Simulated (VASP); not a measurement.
Here is the system:

```
NSi63
1.0
   10.93707     0.00000     0.00000
    0.00000    10.93707     0.00000
    0.00000     0.00000    10.93707
Si N
63 1
Direct
  0.50000   0.00000   0.00000
  0.62500   0.12500   0.12500
  0.75000   0.25000   0.00000
  0.87500   0.37500   0.12500
  0.75000   0.00000   0.25000
  0.87500   0.12500   0.37500
  0.00000   0.00000   0.00000
  0.12500   0.12500   0.12500
  0.25000   0.25000   0.00000
  0.37500   0.37500   0.12500
  0.50000   0.50000   0.00000
  0.62500   0.62500   0.12500
  0.75000   0.75000   0.00000
  0.87500   0.87500   0.12500
  0.25000   0.00000   0.25000
  0.37500   0.12500   0.37500
  0.50000   0.25000   0.25000
  0.62057   0.37168   0.37634
  0.75000   0.50000   0.25000
  0.87500   0.62500   0.37500
  0.50000   0.00000   0.50000
  0.62500   0.12500   0.62500
  0.75000   0.25000   0.50000
  0.87500   0.37500   0.62500
  0.75000   0.00000   0.75000
  0.87500   0.12500   0.87500
  0.00000   0.50000   0.00000
  0.12500   0.62500   0.12500
  0.25000   0.75000   0.00000
  0.37500   0.87500   0.12500
  0.00000   0.25000   0.25000
  0.12500   0.37500   0.37500
  0.25000   0.50000   0.25000
  0.37072   0.62222   0.37282
  0.50000   0.75000   0.25000
  0.62500   0.87500   0.37500
  0.00000   0.00000   0.50000
  0.12500   0.12500   0.62500
  0.25000   0.25000   0.50000
  0.37826   0.37049   0.62154
  0.62763   0.62226   0.62447
  0.75000   0.75000   0.50000
  0.87500   0.87500   0.62500
  0.25000   0.00000   0.75000
  0.37500   0.12500   0.87500
  0.50000   0.25000   0.75000
  0.62500   0.37500   0.87500
  0.75000   0.50000   0.75000
  0.87500   0.62500   0.87500
  0.00000   0.75000   0.25000
  0.12500   0.87500   0.37500
  0.00000   0.50000   0.50000
  0.12500   0.62500   0.62500
  0.25000   0.75000   0.50000
  0.37500   0.87500   0.62500
  0.00000   0.25000   0.75000
  0.12500   0.37500   0.87500
  0.25000   0.50000   0.75000
  0.37500   0.62500   0.87500
  0.50000   0.75000   0.75000
  0.62500   0.87500   0.87500
  0.00000   0.75000   0.75000
  0.12500   0.87500   0.87500
  0.49807   0.50037   0.49645
```
Cell charge +1.

Calculation: PBE GGA, VASP's PBE PAW potentials (set 64) (plane waves; VASP 6.6.1). Numerical set-up: PREC = Normal, LREAL = Auto, ISYM = 0, NELECT = 256.0, EDIFF = 1E-5, 400 eV cut-off, 1×1×1 Γ-centred mesh, Gaussian smearing of 0.050 eV, potentials Si N.

At this cut-off the stress carries a Pulay error, which pulls relaxed volumes low. The cell is charged, with a uniform compensating background. The supercell is sampled at Γ alone, which is coarse: total energies, pressure and levels can be off, energies of defects by several tenths of an eV.

Task: The ions are relaxed. Give the cell that the relaxation ends in.

Result: 
```
NSi63
1.0
   10.93707     0.00000     0.00000
    0.00000    10.93707     0.00000
    0.00000     0.00000    10.93707
Si N
63 1
Cartesian
  5.46634  10.93182  10.93018
  6.83276   1.40395   1.40442
  8.19372   2.73082   0.00165
  9.54021   4.11279   1.40641
  8.19266   0.00045   2.73169
  9.53846   1.40648   4.11317
 10.93121  10.92976  10.93074
  1.37076   1.36987   1.37082
  2.73109   2.72964  10.92214
  4.10408   4.10272   1.37963
  5.46048   5.45862  10.93034
  6.84386   6.84260   1.38029
  8.19438   8.19342  10.92224
  9.57415   9.57358   1.37169
  2.73054  10.92021   2.73009
  4.10433   1.37677   4.10348
  5.46812   2.79505   2.79733
  6.65056   4.28627   4.28754
  8.12289   5.45878   2.80097
  9.56688   6.84053   4.10604
  5.46073  10.92889   5.45995
  6.84435   1.37785   6.84424
  8.12223   2.80012   5.46103
  9.56724   4.10490   6.84219
  8.19520  10.92058   8.19442
  9.57527   1.37129   9.57419
 10.93157   5.46489  10.93035
  1.40418   6.83169   1.40320
  2.73214   8.19114   0.00038
  4.11358   9.53932   1.40478
 10.92225   2.72985   2.73109
  1.38027   4.10245   4.10398
  2.79610   5.46709   2.79559
  4.28607   6.65114   4.28575
  5.45990   8.12259   2.79971
  6.84259   9.56445   4.10593
 10.93068  10.93182   5.46558
  1.40544   1.40323   6.83220
  2.79827   2.79493   5.46807
  4.28885   4.28626   6.65003
  6.65742   6.65511   6.65654
  8.12907   8.12669   5.46342
  9.54128   9.53886   6.82872
  2.73236   0.00003   8.19205
  4.11360   1.40627   9.53845
  5.46118   2.79993   8.12232
  6.84285   4.10486   9.56628
  8.12883   5.46176   8.12806
  9.54007   6.82816   9.53979
  0.00108   8.19148   2.73089
  1.40529   9.53924   4.11295
 10.93112   5.45860   5.45985
  1.38106   6.84236   6.84376
  2.79966   8.12279   5.45964
  4.10672   9.56461   6.84186
  0.00252   2.73009   8.19220
  1.40721   4.11210   9.53953
  2.80185   5.45845   8.12232
  4.10711   6.84054   9.56597
  5.46410   8.12698   8.12800
  6.82967   9.53920   9.54054
 10.92270   8.19337   8.19409
  1.37227   9.57346   9.57359
  5.45523   5.45503   5.45450
```
Cell charge +1.

Task: How much energy does the relaxation gain?

Result: The energy (σ→0) changes by -22.7 meV/atom, in 16 ionic steps.

```json
[
 {"step": "1", "E(σ→0) (eV)": "-346.4221", "max force (eV/Å)": "1.931", "pressure (GPa)": "-1.53", "volume (Å³)": "1308.29"},
 {"step": "2", "E(σ→0) (eV)": "-347.0163", "max force (eV/Å)": "1.359", "pressure (GPa)": "-1.74", "volume (Å³)": "1308.29"},
 {"step": "3", "E(σ→0) (eV)": "-347.3769", "max force (eV/Å)": "1.105", "pressure (GPa)": "-1.98", "volume (Å³)": "1308.29"},
 {"step": "4", "E(σ→0) (eV)": "-347.7024", "max force (eV/Å)": "0.567", "pressure (GPa)": "-2.15", "volume (Å³)": "1308.29"},
 {"step": "5", "E(σ→0) (eV)": "-347.7073", "max force (eV/Å)": "0.624", "pressure (GPa)": "-2.17", "volume (Å³)": "1308.29"},
 {"step": "6", "E(σ→0) (eV)": "-347.8257", "max force (eV/Å)": "0.181", "pressure (GPa)": "-2.20", "volume (Å³)": "1308.29"},
 {"step": "7", "E(σ→0) (eV)": "-347.8302", "max force (eV/Å)": "0.176", "pressure (GPa)": "-2.21", "volume (Å³)": "1308.29"},
 {"step": "8", "E(σ→0) (eV)": "-347.8488", "max force (eV/Å)": "0.097", "pressure (GPa)": "-2.23", "volume (Å³)": "1308.29"},
 {"step": "9", "E(σ→0) (eV)": "-347.8505", "max force (eV/Å)": "0.104", "pressure (GPa)": "-2.23", "volume (Å³)": "1308.29"},
 {"step": "10", "E(σ→0) (eV)": "-347.8575", "max force (eV/Å)": "0.058", "pressure (GPa)": "-2.24", "volume (Å³)": "1308.29"},
 {"step": "11", "E(σ→0) (eV)": "-347.8596", "max force (eV/Å)": "0.058", "pressure (GPa)": "-2.25", "volume (Å³)": "1308.29"},
 {"step": "12", "E(σ→0) (eV)": "-347.8681", "max force (eV/Å)": "0.033", "pressure (GPa)": "-2.25", "volume (Å³)": "1308.29"},
 {"step": "13", "E(σ→0) (eV)": "-347.8708", "max force (eV/Å)": "0.052", "pressure (GPa)": "-2.26", "volume (Å³)": "1308.29"},
 {"step": "14", "E(σ→0) (eV)": "-347.8756", "max force (eV/Å)": "0.032", "pressure (GPa)": "-2.26", "volume (Å³)": "1308.29"},
 {"step": "15", "E(σ→0) (eV)": "-347.8748", "max force (eV/Å)": "0.030", "pressure (GPa)": "-2.26", "volume (Å³)": "1308.29"},
 {"step": "16", "E(σ→0) (eV)": "-347.8755", "max force (eV/Å)": "0.018", "pressure (GPa)": "-2.26", "volume (Å³)": "1308.29"}
]
```

The cell is a supercell with a defect, built from Si (diamond): N_Si, charge +1. The run is not spin-polarised, so no state with unpaired spins was tried.
